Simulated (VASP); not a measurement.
All values below come from LDA (Ceperley-Alder, Perdew-Zunger), VASP's LDA PAW potentials (set 64) (plane waves; VASP).

A VASP calculation is set up with these files.

### INCAR
```
SYSTEM = MoSe2
PREC = Accurate
ENCUT = 480
EDIFF = 1E-6
NELM = 100
ALGO = Normal
LREAL = .FALSE.
LASPH = .TRUE.
ISMEAR = 0
SIGMA = 0.05
LMAXMIX = 4
LWAVE = .FALSE.
LCHARG = .FALSE.
IBRION = 2
ISIF = 3
NSW = 60
EDIFFG = -0.01
```

**POSCAR**
```
MoSe2
1
    3.2530269571     0.0000000000    -0.0000000000
   -1.6265134786     2.8172043914     0.0000000000
    0.0000000000     0.0000000000    12.7446460643
Mo Se
2 4
Direct
  0.6666670000   0.3333330000   0.7500000000
  0.3333330000   0.6666670000   0.2500000000
  0.6666670000   0.3333330000   0.3802394082
  0.3333330000   0.6666670000   0.8802394082
  0.3333330000   0.6666670000   0.6197605918
  0.6666670000   0.3333330000   0.1197605918
```

KPOINTS:
```
Regular mesh
0
gamma
  8 8 2
```

POTCAR, in this order: Mo_sv Se (LDA.64 set). Program: vasp_std.

**Question.** Estimate the energy per atom (σ→0).

**Answer.** 
```
Property                        Value
---------------------  --------------
energy per atom (σ→0)  -7.545 eV/atom
```

### OSZICAR
```
...
DAV:   8    -0.452701863217E+02    0.33628E+00   -0.14382E+00  1562   0.652E+00    0.170E+00
DAV:   9    -0.452729470965E+02   -0.27608E-02   -0.12784E-01  1608   0.164E+00    0.827E-01
DAV:  10    -0.452680780182E+02    0.48691E-02   -0.27619E-02  1566   0.988E-01    0.102E-01
DAV:  11    -0.452681574660E+02   -0.79448E-04   -0.93045E-04  1580   0.169E-01    0.421E-02
DAV:  12    -0.452681476517E+02    0.98144E-05   -0.58494E-05  1551   0.408E-02    0.252E-02
DAV:  13    -0.452681447625E+02    0.28892E-05   -0.49434E-05  1640   0.391E-02    0.136E-02
DAV:  14    -0.452681439874E+02    0.77510E-06   -0.64917E-06  1425   0.152E-02
   1 F= -.45268144E+02 E0= -.45268144E+02  d E =-.452681E+02
```

The compound is MoSe2 in the 2H layered structure. It was relaxed first. The start is the result of an earlier pass.
